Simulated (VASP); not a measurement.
# CaMg3 (Fm-3m) in VASP: further runs, part 2 of 2

VASP 6.6.1. Earlier steps stand in the parts before.

## Step 4: Single point, PBEsol

This run uses another cell than the first one, of 18.14 Å³/atom.

File INCAR:

```
SYSTEM = CaMg3
ALGO     = Normal         ! electronic algorithm
EDIFF    = 1E-6           ! SCF threshold, eV
ENCUT    = 600            ! plane-wave cutoff, eV
GGA      = PS             ! functional
GGA_COMPAT= .FALSE.      
ISIF     = 2              ! what is computed and relaxed
ISMEAR   = 0              ! smearing method
LASPH    = .TRUE.         ! aspherical terms in the spheres
LCHARG   = .FALSE.        ! write CHGCAR
LREAL    = .FALSE.        ! projectors in reciprocal space
LWAVE    = .FALSE.        ! write WAVECAR
NBANDS   = 16             ! bands
NELM     = 120            ! most SCF steps
PREC     = Accurate       ! precision mode
SIGMA    = 0.05           ! smearing width, eV
```

File KPOINTS:

```
k-points
0
G
  5 5 5
  0 0 0
```

File POSCAR:

```
CaMg3
1.0
    0.0000000000      3.3107537397      3.3107537397
    3.3107537397      0.0000000000      3.3107537397
    3.3107537397      3.3107537397      0.0000000000
Ca Mg
1 3
Direct
    0.0000000000      0.0000000000      0.0000000000
    0.5000000000      0.5000000000      0.5000000000
    0.2500000000      0.2500000000      0.2500000000
    0.7500000000      0.7500000000      0.7500000000
```

Potentials or basis: VASP PAW PBE potentials, release 64 (Ca_sv, Mg).

Command:

```console
$ cat potpaw_PBE.64/Ca_sv/POTCAR potpaw_PBE.64/Mg/POTCAR > POTCAR
$ mpirun -np 1 vasp_std > vasp.out
```

OUTCAR:

```text
SYSTEM = CaMg3
   EDIFF = 1E-6
   ENCUT = 600
   GGA = PS
   ISIF = 2
   ISMEAR = 0
   LASPH = .TRUE.
   LREAL = .FALSE.
   NELM = 120
   PREC = Accurate

 ion  position               nearest neighbor table
   1  0.000  0.000  0.000-   4 2.87   4 2.87   4 2.87   3 2.87   3 2.87   3 2.87   4 2.87   3 2.87
                             2 3.31   2 3.31   2 3.31   2 3.31   2 3.31   2 3.31
   2  0.500  0.500  0.500-   3 2.87   3 2.87   3 2.87   4 2.87   4 2.87   4 2.87   4 2.87   3 2.87
                             1 3.31   1 3.31   1 3.31   1 3.31   1 3.31   1 3.31
   3  0.250  0.250  0.250-   1 2.87   1 2.87   1 2.87   2 2.87   2 2.87   2 2.87   2 2.87   1 2.87
                             4 3.31   4 3.31   4 3.31   4 3.31   4 3.31   4 3.31
   4  0.750  0.750  0.750-   2 2.87   2 2.87   2 2.87   1 2.87   1 2.87   1 2.87   2 2.87   1 2.87
                             3 3.31   3 3.31   3 3.31   3 3.31   3 3.31   3 3.31

  LATTYP: Found a face centered cubic cell.
 ALAT       =     6.6215074794

  Lattice vectors:

 A1 = (   0.0000000000,   3.3107537397,   3.3107537397)
 A2 = (   3.3107537397,   0.0000000000,   3.3107537397)
 A3 = (   3.3107537397,   3.3107537397,   0.0000000000)

Analysis of symmetry for initial positions (statically):
[... 166 lines left out ...]
 cond. band min:       4.2374405964   @ k =   0.2000   0.0000   0.0000
 fundamental gap:      0.2045317406
 Fermi energy:         4.2274508672

 k-point     1 :       0.0000    0.0000    0.0000
  band No.  band energies     occupation
      1     -35.8830      2.00000
      2     -17.1255      2.00000
      3     -17.1255      2.00000
      4     -17.1255      2.00000
      5      -2.8087      2.00000
      6       4.2502      0.51971
[... 167 lines left out ...]
      3     -17.1463      2.00000
      4     -17.1372      2.00000
      5      -0.0669      2.00000
      6       1.6063      2.00000
[... 8 lines left out ...]
     15      10.7657      0.00000
     16      11.2778      0.00000

------------------------ aborting loop because EDIFF is reached ----------------------------------------

  FORCE on cell =-STRESS in cart. coord.  units (eV):
  Direction    XX          YY          ZZ          XY          YZ          ZX
  --------------------------------------------------------------------------------------
  -------------------------------------------------------------------------------------
  Total        9.1757244      9.1757244      9.1757244     -0.0000000     -0.0000000     -0.0000000
  in kB      202.5537621    202.5537621    202.5537621     -0.0000000     -0.0000000     -0.0000000
  external PRESSURE =     202.5537621 kB  Pullay stress =       0.0000000 kB

 VOLUME and BASIS-vectors are now :
 -----------------------------------------------------------------------------
  energy-cutoff  :      600.00
  volume of cell :       72.58
      direct lattice vectors                 reciprocal lattice vectors
     0.000000000  3.310753740  3.310753740    -0.151023011  0.151023011  0.151023011
     3.310753740  0.000000000  3.310753740     0.151023011 -0.151023011  0.151023011
     3.310753740  3.310753740  0.000000000     0.151023011  0.151023011 -0.151023011

 POSITION                                       TOTAL-FORCE (eV/Angst)
 -----------------------------------------------------------------------------------
      0.00000      0.00000      0.00000        -0.000000      0.000000     -0.000000
      3.31075      3.31075      3.31075        -0.000000      0.000000     -0.000000
      1.65538      1.65538      1.65538         0.000000     -0.000000     -0.000000
      4.96613      4.96613      4.96613         0.000000      0.000000      0.000000
 -----------------------------------------------------------------------------------
    total drift:                               -0.000000      0.000000     -0.000000

  FREE ENERGIE OF THE ION-ELECTRON SYSTEM (eV)
  ---------------------------------------------------
  free  energy   TOTEN  =        -6.1034627285 eV

  energy  without entropy=       -6.0994422354  energy(sigma->0) =       -6.10145248
```

Wall time 16 s (1 thread of Intel Xeon Platinum 8375C at 2.90GHz (Ice Lake), shared host); peak memory 0.23 GiB.

Results:

* Free energy: -6.1035 eV
* Pressure: 20.3 GPa
* Band gap on the k mesh: zero (bands 8 and 9 overlap by 0.71 eV)

Levels at points of the mesh, in eV from the Fermi level:
```
           k point  band 5  band 6  band 7  band 8  band 9  band 10  band 11  band 12
(0.00, 0.00, 0.00)   -7.04    0.02    0.02    0.02    1.85     1.85     2.57     2.57
```

Caveat: the cell stands under pressure; the PAW data sets were made with another functional, which shifts forces and pressure a little.

## Step 5: Single point, PBEsol

This run uses another cell than the first one, of 25.34 Å³/atom.

File INCAR:

```
SYSTEM = CaMg3
PREC = Accurate ; ENCUT = 600
EDIFF = 1E-6 ; ISMEAR = 0
SIGMA = 0.05 ; LREAL = .False.
LASPH = .True. ; NELM = 120
ALGO = Normal ; ISIF = 2
LWAVE = .False. ; LCHARG = .True.
GGA = PS ; LELF = .True.
LVHAR = .True. ; NBANDS = 16
GGA_COMPAT = .False.
```

File KPOINTS:

```
regular mesh
0
Gamma
  5 5 5
  0 0 0
```

File POSCAR:

```
CaMg3
1.0
    0.0000000000      3.7007940597      3.7007940597
    3.7007940597      0.0000000000      3.7007940597
    3.7007940597      3.7007940597      0.0000000000
Ca Mg
1 3
Direct
    0.0000000000      0.0000000000      0.0000000000
    0.5000000000      0.5000000000      0.5000000000
    0.2500000000      0.2500000000      0.2500000000
    0.7500000000      0.7500000000      0.7500000000
```

Command:

```console
$ cat potpaw_PBE.64/Ca_sv/POTCAR potpaw_PBE.64/Mg/POTCAR > POTCAR
$ mpirun -np 1 vasp_std > vasp.out
```

Run time: 23 s. Hardware: 1 thread of Intel Xeon Platinum 8375C at 2.90GHz (Ice Lake), shared host; peak memory 0.25 GiB.

The run converged. Its results:

```
Free energy            : -7.4985 eV
Pressure               : 0.0 GPa
Band gap on the k mesh : zero (bands 8 and 9 overlap by 0.94 eV)
```

Levels at points of the mesh, in eV from the Fermi level:
```csv
k point,band 6,band 7,band 8,band 9,band 10,band 11
"(0.00, 0.00, 0.00)",0.13,0.13,0.13,1.85,1.85,1.93
```

Caveat: the PAW data sets were made with another functional, which shifts forces and pressure a little.

## Step 6: The runs side by side

| cell | gap on the mesh (eV) | pressure (GPa) |
| --- | --- | --- |
| a = 4.271 Å, angles 60.0°, 4 atoms | none | 61.0 |
| a = 4.435 Å, angles 60.0°, 4 atoms | none | 40.6 |
| a = 4.682 Å, angles 60.0°, 4 atoms | none | 20.3 |
| a = 5.234 Å, angles 60.0°, 4 atoms | none | 0.0 |

Alike in all rows: task single point; level PBEsol; potentials or basis VASP PAW PBE potentials, release 64 (Ca_sv, Mg); no spin polarisation; k mesh 5 × 5 × 5; cutoff (eV) 600; smearing gaussian 0.05 eV.

Caveats: some runs use coarse meshes; the PAW data sets were made with another functional, which shifts forces and pressure a little; the cell stands under pressure (at least some runs).

Total energies depend on the potentials used, so only differences within one code and one set of settings carry meaning.

The gap in the log of VASP goes by the Fermi energy; the results here count the filled bands.